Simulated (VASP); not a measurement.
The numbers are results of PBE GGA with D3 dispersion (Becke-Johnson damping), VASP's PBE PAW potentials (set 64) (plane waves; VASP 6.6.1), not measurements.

Input for VASP

**INCAR**
```
NELM=100   ! most electronic steps
IVDW=12   ! D3, Becke-Johnson
PREC=Normal
NELMIN=4
ENCUT=350
LASPH=T
DIPOL=0.5 0.5 0.5
ISMEAR=1   ! Methfessel-Paxton
ALGO=Normal
SIGMA=0.1   ! width (eV)
SYMPREC=1E-4
LDIPOL=T
LCHARG=F
GGA=PE
LWAVE=F
SYSTEM=WS2 on Ag
IDIPOL=3
LREAL=Auto
LVHAR=T
LMAXMIX=6   ! l cut-off of mixed one-centre charges
LORBIT=11
EDIFF=1E-6
```

KPOINTS:
```
K-points
0
G
 4 4 1
0 0 0
```

### POSCAR
```
WS2 on Ag
1
    8.3341170000     0.0000000000     0.0000000000
   -4.1670580000     7.2175570000     0.0000000000
    0.0000000000     0.0000000000    28.1380080000
Ag W S
36 7 14
Direct
  0.9999223774   0.9998607134   0.2653193557
  0.2222213614   0.1111182699   0.3510655298
  0.1111110000   0.2222220000   0.4341556506
  0.0009890471   0.0000774732   0.5194035364
  0.9999383360   0.3334106226   0.2653193557
  0.2222147301   0.4444360915   0.3510655298
  0.1112656923   0.5555929847   0.4341828166
  0.9990884261   0.3323439529   0.5194035364
  0.0000555134   0.6667132886   0.2653092688
  0.2219732476   0.7776909676   0.3510619701
  0.1113045454   0.8890663461   0.4341835177
  0.0002860730   0.6659661322   0.5198961501
  0.3334427698   0.9999070908   0.2653251976
  0.5557177199   0.1113597524   0.3510619701
  0.4443262923   0.2220673077   0.4341828166
  0.3335250531   0.0000082142   0.5194212314
  0.3334722866   0.3333946640   0.2653193557
  0.5557956360   0.4445250411   0.3510698321
  0.4442666539   0.5555721993   0.4341835177
  0.3332555268   0.3342445739   0.5194035364
  0.3334259092   0.6668696790   0.2653251976
  0.5556430324   0.7776162801   0.3510619701
  0.4444440000   0.8888890000   0.4341541254
  0.3333247858   0.6668508390   0.5194212314
  0.6664643210   0.9998902302   0.2653251976
  0.8888969085   0.1111116386   0.3510655298
  0.7777618007   0.2220284546   0.4341835177
  0.6664831610   0.9998079469   0.5194212314
  0.6666577753   0.3332774866   0.2653092688
  0.8888079589   0.4446025948   0.3510698321
  0.7777780000   0.5555560000   0.4342455206
  0.6656800592   0.3330469270   0.5198961501
  0.6666207114   0.6666762247   0.2653092688
  0.8887304052   0.7775383640   0.3510698321
  0.7777410153   0.8890067077   0.4341828166
  0.6673678678   0.6676539408   0.5198961501
  0.3491521866   0.2696096726   0.6773211742
  0.4921304049   0.6982597427   0.6773626181
  0.6350742573   0.1272046621   0.6773626181
  0.7777780000   0.5555560000   0.6772974563
  0.9204574860   0.9841808134   0.6773211742
  0.0637233274   0.4128755140   0.6773211742
  0.2061283379   0.8412025951   0.6773626181
  0.3015575241   0.4602553597   0.7335735216
  0.3018954368   0.4605622605   0.6208106911
  0.4444440000   0.8888890000   0.7335698044
  0.4444440000   0.8888890000   0.6207515730
  0.5872611313   0.3174487685   0.7335569630
  0.5886524698   0.3176982018   0.6207302490
  0.7301886373   0.7460728687   0.7335569630
  0.7290467320   0.7446815302   0.6207302490
  0.8730776403   0.1746351644   0.7335735216
  0.8727707395   0.1746661763   0.6208106911
  0.0158842315   0.6031453627   0.7335569630
  0.0156347982   0.6042872680   0.6207302490
  0.1586978356   0.0317754759   0.7335735216
  0.1586668237   0.0314375632   0.6208106911
```

POTCAR, in this order: Ag W S (PBE.64 set). Program: vasp_std. Read from the step before: WAVECAR.

What VASP printed:

File OSZICAR:
```
       N       E                     dE             d eps       ncg     rms          rms(c)
DAV:   1    -0.255470925402E+03   -0.25547E+03   -0.15465E-04  3159   0.916E-02    0.415E-02
DAV:   2    -0.255472345289E+03   -0.14199E-02   -0.25547E-03  3511   0.446E-01    0.145E-01
DAV:   3    -0.255470839007E+03    0.15063E-02   -0.18100E-03  3583   0.372E-01    0.118E-02
DAV:   4    -0.255470837767E+03    0.12403E-05   -0.22260E-05  2720   0.164E-02    0.937E-03
DAV:   5    -0.255470838054E+03   -0.28773E-06   -0.34949E-06  2320   0.372E-03
   1 F= -.28278737E+03 E0= -.28278660E+03  d E =-.232044E-02
```

**OUTCAR**
```
------------------------ aborting loop because EDIFF is reached ----------------------------------------
 Edisp (eV)  -27.31653
  FORCE on cell =-STRESS in cart. coord.  units (eV):
  Direction    XX          YY          ZZ          XY          YZ          ZX
  --------------------------------------------------------------------------------------
  Total      27.88440    27.88440    -3.82175     0.00000     0.00000     0.00000
  in kB      26.39543    26.39543    -3.61768     0.00000     0.00000     0.00000
  external pressure =       16.39 kB  Pullay stress =        0.00 kB
  volume of cell :     1692.56
      direct lattice vectors                 reciprocal lattice vectors
     8.334117000  0.000000000  0.000000000     0.119988716  0.069275510  0.000000000
    -4.167058000  7.217557000  0.000000000     0.000000000  0.138551036  0.000000000
     0.000000000  0.000000000 28.138008000     0.000000000  0.000000000  0.035539118
 POSITION                                       TOTAL-FORCE (eV/Angst)
 -----------------------------------------------------------------------------------
      4.16699      7.21655      7.46556        -0.000617      0.007353     -0.078800
      1.38898      0.80200      9.87828        -0.005178      0.002661     -0.147598
      0.00000      1.60390     12.21628        -0.000000     -0.000000      0.184600
      0.00792      0.00056     14.61498         0.045975     -0.000045      0.089137
      6.94426      2.40641      7.46556         0.006676     -0.003142     -0.078800
     -0.00003      3.20774      9.87828         0.000285     -0.005815     -0.147598
     -1.38789      4.01002     12.21704        -0.022192     -0.001302      0.206677
      6.94162      2.39871     14.61498        -0.023027     -0.039793      0.089137
     -2.77777      4.81204      7.46527        -0.001514     -0.000668     -0.090301
     -1.39073      5.61303      9.87818         0.003676      0.004661     -0.147239
     -2.77717      6.41689     12.21706        -0.007514     -0.021424      0.205696
     -2.77274      4.80665     14.62884         0.009698     -0.035442      0.145389
     -1.38772      7.21689      7.46572        -0.009789      0.006629     -0.085541
      4.16737      0.80375      9.87818         0.002199     -0.005514     -0.147239
      2.77770      1.60278     12.21704         0.009968      0.019870      0.206677
      2.77960      0.00006     14.61548        -0.006147      0.006252      0.076589
      1.38992      2.40629      7.46556        -0.006059     -0.004211     -0.078800
      2.77970      3.20838      9.87841        -0.006780     -0.006004     -0.148336
      1.38747      4.00987     12.21706         0.022310      0.004205      0.205696
      1.38457      2.41243     14.61498        -0.022949      0.039838      0.089137
     -0.00007      4.81317      7.46572        -0.000847     -0.011792     -0.085541
      1.39042      5.61249      9.87818        -0.005875      0.000853     -0.147239
     -0.00000      6.41561     12.21623        -0.000000     -0.000000      0.177585
     -0.00084      4.81303     14.61548        -0.002341     -0.008449      0.076589
      1.38779      7.21676      7.46572         0.010636      0.005163     -0.085541
      6.94516      0.80195      9.87828         0.004894      0.003154     -0.147598
      5.55675      1.60250     12.21706        -0.014797      0.017219      0.205696
      1.38829      7.21617     14.61548         0.008488      0.002197      0.076589
      4.16722      2.40545      7.46527         0.000179      0.001645     -0.090301
      5.55474      3.20894      9.87841         0.008590     -0.002869     -0.148336
      4.16706      4.00976     12.21880        -0.000000     -0.000000      0.255434
      4.16003      2.40379     14.62884        -0.035542      0.009322      0.145389
      2.77762      4.81177      7.46527         0.001335     -0.000977     -0.090301
      4.16674      5.61193      9.87841        -0.001810      0.008873     -0.148336
      2.77724      6.41646     12.21704         0.012224     -0.018568      0.206677
      2.77977      4.81883     14.62884         0.025845      0.026119      0.145389
      1.78640      1.94592     19.05847         0.047297      0.030260     -0.163540
      1.19178      5.03973     19.05963        -0.038092      0.003021     -0.124781
      4.76271      0.91811     19.05963         0.016430     -0.034499     -0.124781
      4.16706      4.00976     19.05780        -0.000000     -0.000000     -0.076778
      3.57006      7.10338     19.05847         0.002558     -0.056090     -0.163540
     -1.18940      2.97995     19.05847        -0.049854      0.025830     -0.163540
     -1.78744      6.07143     19.05963         0.021662      0.031478     -0.124781
      0.59530      3.32192     20.64130         0.011525     -0.016517     -0.106533
      0.59684      3.32413     17.46838        -0.001219     -0.020468      0.125313
     -0.00000      6.41561     20.64119        -0.000000     -0.000000     -0.104730
     -0.00000      6.41561     17.46671        -0.000000     -0.000000      0.162026
      3.57148      2.29120     20.64083        -0.004874      0.005271     -0.099956
      3.58203      2.29300     17.46611        -0.039108     -0.021232      0.144447
      2.97655      5.38482     20.64083         0.007002      0.001585     -0.099956
      2.97283      5.37478     17.46611         0.001167      0.044485      0.144447
      6.54862      1.26044     20.64130         0.008542      0.018239     -0.106533
      6.54593      1.26066     17.46838         0.018335      0.009178      0.125313
     -2.38096      4.35324     20.64083        -0.002128     -0.006856     -0.099956
     -2.38780      4.36148     17.46611         0.037941     -0.023253      0.144447
      1.19020      0.22934     20.64130        -0.020066     -0.001722     -0.106533
      1.19135      0.22690     17.46838        -0.017116      0.011289      0.125313
 -----------------------------------------------------------------------------------
    total drift:                                0.000046     -0.024243     -0.059397
  FREE ENERGIE OF THE ION-ELECTRON SYSTEM (eV)
  ---------------------------------------------------
  free  energy   TOTEN  =      -282.7873690163 eV

  energy  without entropy=     -282.7850485774  energy(sigma->0) =     -282.78659554

 total charge

# of ion       s       p       d       tot
------------------------------------------
    1        0.449   0.264   9.172   9.884
    2        0.444   0.343   9.171   9.958
    3        0.448   0.345   9.172   9.965
    4        0.451   0.274   9.177   9.902
    5        0.449   0.264   9.172   9.884
    6        0.444   0.343   9.171   9.958
    7        0.445   0.346   9.171   9.962
    8        0.451   0.274   9.177   9.902
    9        0.450   0.264   9.172   9.886
   10        0.444   0.344   9.170   9.958
   11        0.445   0.346   9.171   9.962
   12        0.448   0.285   9.169   9.902
   13        0.450   0.264   9.172   9.886
   14        0.444   0.344   9.170   9.958
   15        0.445   0.346   9.171   9.962
   16        0.452   0.273   9.178   9.902
   17        0.449   0.264   9.172   9.884
   18        0.445   0.343   9.171   9.959
   19        0.445   0.346   9.171   9.962
   20        0.451   0.274   9.177   9.902
   21        0.450   0.264   9.172   9.886
   22        0.444   0.344   9.170   9.958
   23        0.445   0.347   9.171   9.963
   24        0.452   0.273   9.178   9.902
   25        0.450   0.264   9.172   9.886
   26        0.444   0.343   9.171   9.958
...
```
(Selected blocks of OUTCAR.)

This is a static run at fixed positions. Its electronic steps converged, but the geometry isn't relaxed: forces of up to 0.26 eV/Å remain.

The cell is a stack of two materials on one in-plane lattice, which holds the silver compressed in the plane.
